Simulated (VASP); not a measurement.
VASP runs on CaPbF6 (atoms displaced from the space group 225 structure) share one base input (PBEsol GGA, plane waves, VASP's PBE PAW potentials (set 64)) and change the settings named in each case.

### KPOINTS
```
K-points
0
Gamma
 3 3 3
```

**INCAR**
```
SYSTEM  =  CaPbF6
ISMEAR  =  -1   ! Fermi-Dirac
ENCUT  =  400
LWAVE  =  .FALSE.
NELM  =  100
LASPH  =  .TRUE.   ! aspherical one-centre terms
ALGO  =  Normal   ! blocked Davidson
LREAL  =  .FALSE.   ! projection in real space or not
SIGMA  =  0.01   ! width (eV)
ISIF  =  2   ! forces and stress, cell fixed
LCHARG  =  .FALSE.
PREC  =  Accurate
GGA  =  PS
LMAXMIX  =  4   ! l cut-off of mixed one-centre charges
EDIFF  =  1E-6   ! SCF stop (eV)
```

### POSCAR
```
CaPbF6
1
    0.0000000000     4.3169850000     4.3169850000
    4.3169850000     0.0000000000     4.3169850000
    4.3169850000     4.3169850000     0.0000000000
Ca Pb F
1 1 6
Direct
  0.4971200000   0.4973700000   0.5027270000
  0.0028620000   0.0039350000  -0.0073250000
  0.7601140000   0.7566960000   0.2421960000
  0.2333890000   0.2417320000   0.7610060000
  0.2337420000   0.7601380000   0.7606580000
  0.7627720000   0.2386230000   0.2438770000
  0.7604960000   0.2429930000   0.7561670000
  0.2495060000   0.7585130000   0.2406940000
```

POTCAR, in this order: Ca_sv Pb_d F (PBE.64 set). Program: vasp_std.

```
change                                                                                                                                                                                      E(σ→0) (eV/atom)  pressure (GPa)  largest force (eV/Å)
------------------------------------------------------------------------------------------------------------------------------------------------------------------------------------------  ----------------  --------------  --------------------
base run                                                                                                                                                                                             -4.9128           -7.01                 1.610
GGA removed, POTCAR Ca_sv Pb_d F (LDA.64 set)                                                                                                                                                        -5.2130           -9.39                 1.577
GGA_COMPAT = .FALSE., LNONCOLLINEAR = .TRUE., LSORBIT = .TRUE., MAGMOM = 0.0 0.0 0.0 0.0 0.0 0.0 0.0 0.0 0.0 0.0 0.0 0.0 0.0 0.0 0.0 0.0 0.0 0.0 0.0 0.0 0.0 0.0 0.0 0.0, program vasp_ncl           -4.9550           -7.10                 1.592
KPOINTS 5×5×5 Γ-centred mesh                                                                                                                                                                         -4.9122           -7.04                 1.610
```
 Energies of different potentials or functionals have different zeros.  Unless said otherwise, spin-orbit coupling is left out, though it shifts the bands of the heavy elements here. At 400 eV the pressure can carry a Pulay error.

Left out are runs that ran out of time, are held back, or changed the cell or the kind of run, fixed moments of cells without a moment, rows past the twelfth, gaps on odd meshes, pressures of charged cells and columns that move by less than the noise.

The structure comes from a computed database's CaPbF6 entry; how it stands against other phases isn't given here. The cell was not relaxed at this level, its atoms were moved at random.
